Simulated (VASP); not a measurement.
VASP runs on CuZn (CsCl type) share one base input (PBE GGA, plane waves, VASP's PBE PAW potentials (set 64)) and change the settings named in each case.

**POSCAR**
```
CuZn
1
    3.0090000000     0.0000000000     0.0000000000
    0.0000000000     3.0090000000     0.0000000000
    0.0000000000     0.0000000000     3.0090000000
Zn Cu
1 1
Direct
  0.5000000000   0.5000000000   0.5000000000
  0.0000000000   0.0000000000   0.0000000000
```

**INCAR**
```
ISMEAR = 1
LMAXMIX = 4   # l cut-off of mixed one-centre charges
SIGMA = 0.1   # width (eV)
LWAVE = .FALSE.
ISIF = 2
PREC = Accurate
NELM = 100   # most electronic steps
LCHARG = .FALSE.
EDIFF = 1E-6   # SCF stop (eV)
LREAL = .FALSE.   # projection in real space or not
ALGO = Normal
GGA = PE   # PBE
LASPH = .TRUE.   # aspherical one-centre terms
ENCUT = 400
SYSTEM = CuZn
```

### KPOINTS
```
Automatic mesh
0
Gamma
11 11 11
0 0 0
```

POTCAR, in this order: Zn Cu (PBE.64 set). Program: vasp_std.

| change | pressure (GPa) | electronic steps |
|---|---|---|
| base run | -5.05 | 12 |
| EDIFF = 1E-2 | -1.45 | 9 |
| EDIFF = 1E-3 | -7.36 | 10 |
| EDIFF = 1E-4 | -6.88 | 10 |
| EDIFF = 1E-5 | -5.24 | 11 |
| EDIFF = 1E-8 | -4.97 | 14 |

With EDIFF at 1E-4 or looser, the SCF loop stops before the density has settled. The pressures of those runs are artefacts of the early stop, and they scatter to both sides of the value at EDIFF = 1E-8.

 

Left out are runs that ran out of time, are held back, or changed the cell or the kind of run, fixed moments of cells without a moment, rows past the twelfth, gaps on odd meshes, pressures of charged cells and columns that move by less than the noise.

The compound is CuZn in the CsCl type structure. The cell was not relaxed at this level. The electron count is odd and the run is not spin-polarised, which forces a metal.
